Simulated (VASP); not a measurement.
A run of VASP 6.6.1 is set up as follows.

Contents of INCAR:

```
  PREC = Accurate
  ENCUT = 520
  EDIFF = 1E-6
  ISMEAR = 1
  SIGMA = 0.1
  LREAL = False
  LASPH = True
  NELM = 80
  ALGO = Normal
  ISIF = 2
  LWAVE = False
  LCHARG = True
  LDIPOL = True
  IDIPOL = 3
  DIPOL = 0.5 0.5 0.500
  GGA = PS
  IVDW = 12
  LVHAR = True
  LVACPOTAV = True
  KPAR = 4
```

Contents of KPOINTS:

```
Automatic mesh
0
Gamma
  13 9 1
```

POSCAR

```
AlRh                                    
1.0
    2.9429600000      0.0000000000      0.0000000000
    0.0000000000      4.1619739000      0.0000000000
    0.0000000000      0.0000000000     24.4049543900
  Rh              Al            
     6     6
Direct
     0.0000000000000000    0.0000000000000000    0.2895368349931414
     0.0000000000000000    0.5000000000000000    0.3733458171101758
     0.0000000000000000    0.0000000000000000    0.4575253543563327
     0.0000000000000000    0.5000000000000000    0.5424746456436672
     0.0000000000000000    0.0000000000000000    0.6266501028898277
     0.0000000000000000    0.5000000000000000    0.7104631650068585
     0.5000000000000000    0.5000000000000000    0.2817272286636096
     0.5000000000000000    0.0000000000000000    0.3707588391955048
     0.5000000000000000    0.5000000000000000    0.4570751894117926
     0.5000000000000000    0.0000000000000000    0.5429248105882076
     0.5000000000000000    0.5000000000000000    0.6292370808044987
     0.5000000000000000    0.0000000000000000    0.7182727713363902
```

Potentials or basis: VASP PAW PBE potentials, release 64 (Rh_pv, Al).

Run with:

```console
$ cat potpaw_PBE.64/Rh_pv/POTCAR potpaw_PBE.64/Al/POTCAR > POTCAR
$ mpirun -np 4 vasp_std > vasp.out
```

What does it give for the dispersion energy per atom?

-0.411 eV.

What does it give for the work function of the upper face?

5.00 eV.

What does it give for the band gap on the k mesh?

None (metal or under the smearing width).

Estimate the largest force.

0.004 eV/Å.

Forces on the atoms (eV/Å):
```
Rh   0.000  0.000  0.001
Rh   0.000  0.000  0.002
Rh   0.000  0.000  0.003
Rh   0.000  0.000 -0.003
Rh   0.000  0.000 -0.002
Rh   0.000  0.000 -0.001
Al   0.000  0.000 -0.003
Al   0.000  0.000 -0.002
Al   0.000  0.000  0.004
Al   0.000  0.000 -0.004
Al   0.000  0.000  0.002
Al   0.000  0.000  0.003
```

Caveat: the PAW data sets were made with another functional, which shifts forces and pressure a little.

Run time: the VASP run behind this took 3 min of wall time on 4 MPI ranks of Intel Xeon 6975P-C (Granite Rapids). The host was shared with other jobs, which can slow a run.
